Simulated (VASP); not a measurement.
Calculation: PBE GGA, VASP's PBE PAW potentials (set 64) (plane waves; VASP).

Input for VASP

### INCAR
```
# general
SYSTEM   =  NbN
PREC     =  Accurate
ENCUT    =  600
LREAL    =  .FALSE.   # projection in real space or not
LASPH    =  .TRUE.

# electronic loop
EDIFF    =  1E-7
NELM     =  100
ALGO     =  Normal   # blocked Davidson
LMAXMIX  =  4

# smearing
ISMEAR   =  1   # Methfessel-Paxton
SIGMA    =  0.1   # width (eV)

# functional
GGA      =  PE

# ions
ISIF     =  2   # forces and stress, cell fixed

# output
LWAVE    =  .FALSE.
LCHARG   =  .FALSE.
```

File KPOINTS:
```
Automatic mesh
0
Gamma
14 14 14
0 0 0
```

**POSCAR**
```
NbN
1
    0.0000000000     2.1760884200     2.2092268224
    2.2092268224     0.0000000000     2.2092268224
    2.2092268224     2.1760884200     0.0000000000
Nb N
1 1
Direct
  0.0000000000   0.0000000000   0.0000000000
  0.5000000000   0.5000000000   0.5000000000
```

POTCAR, in this order: Nb_sv N (PBE.64 set). Program: vasp_std.

Output of the run:

OSZICAR:
```
       N       E                     dE             d eps       ncg     rms          rms(c)
DAV:   1     0.188256530268E+03    0.18826E+03   -0.11278E+04  6352   0.163E+03
DAV:   2    -0.113055155969E+02   -0.19956E+03   -0.19274E+03  7136   0.536E+02
DAV:   3    -0.232836456530E+02   -0.11978E+02   -0.11412E+02  9014   0.110E+02
DAV:   4    -0.239565181200E+02   -0.67287E+00   -0.66355E+00  9352   0.267E+01
DAV:   5    -0.239851312109E+02   -0.28613E-01   -0.28551E-01  9593   0.428E+00    0.128E+01
DAV:   6    -0.206790339628E+02    0.33061E+01   -0.15814E+01 10519   0.396E+01    0.455E+00
DAV:   7    -0.205401266076E+02    0.13891E+00   -0.83520E-01  9255   0.105E+01    0.275E+00
DAV:   8    -0.205291353542E+02    0.10991E-01   -0.18425E-01  8544   0.476E+00    0.853E-01
DAV:   9    -0.205249380305E+02    0.41973E-02   -0.39999E-02  9052   0.215E+00    0.461E-01
DAV:  10    -0.205250485049E+02   -0.11047E-03   -0.20382E-03  8560   0.604E-01    0.171E-01
DAV:  11    -0.205249312438E+02    0.11726E-03   -0.78492E-04  8176   0.289E-01    0.357E-02
DAV:  12    -0.205249318708E+02   -0.62699E-06   -0.41929E-05  9260   0.849E-02    0.113E-02
DAV:  13    -0.205249322743E+02   -0.40345E-06   -0.23455E-06 10571   0.217E-02    0.876E-03
DAV:  14    -0.205249326856E+02   -0.41130E-06   -0.33825E-07  7152   0.856E-03    0.152E-03
DAV:  15    -0.205249327051E+02   -0.19551E-07   -0.40619E-08  4082   0.351E-03
   1 F= -.20524933E+02 E0= -.20525001E+02  d E =0.205562E-03
```

OUTCAR:
```
------------------------ aborting loop because EDIFF is reached ----------------------------------------
  FORCE on cell =-STRESS in cart. coord.  units (eV):
  Direction    XX          YY          ZZ          XY          YZ          ZX
  --------------------------------------------------------------------------------------
  Total        0.3180334      1.3191993      0.3180334      0.0000000      0.0000000      0.0000000
  in kB       23.9881181     99.5024636     23.9881181      0.0000000      0.0000000      0.0000000
  external PRESSURE =      49.1595666 kB  Pullay stress =       0.0000000 kB
  volume of cell :       21.24
      direct lattice vectors                 reciprocal lattice vectors
     0.000000000  2.176088420  2.209226822    -0.226323524  0.229770075  0.226323524
     2.209226822  0.000000000  2.209226822     0.226323524 -0.229770075  0.226323524
     2.209226822  2.176088420  0.000000000     0.226323524  0.229770075 -0.226323524
  FREE ENERGIE OF THE ION-ELECTRON SYSTEM (eV)
  ---------------------------------------------------
  free  energy   TOTEN  =       -20.5249327051 eV

  energy  without entropy=      -20.5251382672  energy(sigma->0) =      -20.52500123
```
(Selected blocks of OUTCAR.)

The compound is NbN in the rock salt structure, the cubic δ form, which competes with hexagonal ones. This cell was strained or had an atom moved on purpose. VASP warned that the highest band is occupied, so more bands are needed.
